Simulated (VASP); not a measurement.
# GeF₂: screened Coulomb integrals of an active space by constrained RPA, by functional

GeF₂, molecule in box, 3 atoms in the cell.

| Functional | Screened Coulomb integral, mean over all pairs of target states (eV) | Bare Coulomb integral, mean over all pairs (eV) | Screened exchange between different states, mean (eV) | Bare exchange between different states, mean (eV) | Time (s) |
|---|---|---|---|---|---|
| PBE | 8.01 | 9.27 | 0.66 | 1.06 | 118 |
| LDA | 8.08 | 9.34 | 0.66 | 1.07 | 99 |
| r2SCAN | 8.25 | 9.41 | 0.72 | 1.13 | 402 |
| PBE0 | 8.18 | 9.22 | 0.79 | 1.17 | 395 |

## Input of the first row

INCAR.step1:
```
ENCUT = 490 ; PREC = Accurate
ISMEAR = -1 ; SIGMA = 0.02
LASPH = T ; EDIFF = 1E-7
GGA = PE ; ALGO = Normal
NELM = 150 ; LWAVE = T
LCHARG = F
```

INCAR.step2, as INCAR.step1 but for:
```
- NELM = 150
+ NELM = 40
+ NELMIN = 12
+ NBANDS = 362
+ LOPTICS = T
```

INCAR.step3:
```
ENCUT = 490 ; PREC = Accurate
ISMEAR = -1 ; SIGMA = 0.02
LASPH = T ; GGA = PE
ALGO = CRPA ; NBANDS = 368
ENCUTGW = 80 ; PRECFOCK = Fast
LOCALIZED_BASIS = BLOCH ; LWAVE = F
LCHARG = F ; NCRPA_BANDS = 14 15
NTARGET_STATES = 14 15
```

KPOINTS:
```
k-points
0
Gamma
  1 1 1
```

POSCAR:
```
GeF2
1.0
   10.3100000000      0.0000000000      0.0000000000
    0.0000000000     11.4300000000      0.0000000000
    0.0000000000      0.0000000000      9.8200000000
F Ge
2 1
Direct
    0.4363045600      0.3935301800      0.4583655800
    0.5045392800      0.6064698200      0.5257382900
    0.5636954400      0.4640988700      0.5416344200
```

Commands (each step's output is kept before the next begins):
```
cat potpaw_PBE.64/F_GW/POTCAR potpaw_PBE.64/Ge_d_GW/POTCAR > POTCAR
cp INCAR.step1 INCAR
mpirun -np 8 vasp_std > vasp.out
cp INCAR.step2 INCAR
mpirun -np 8 vasp_std > vasp.out
cp INCAR.step3 INCAR
mpirun -np 8 vasp_std > vasp.out
```

Changes of the last row against the first:
```
(all steps)
+ LHFCALC = True
+ AEXX = 0.25
```

VASP 6.6.1 took 118 s on 8 cores (AMD EPYC 7R13 (Zen 3)), a shared host.
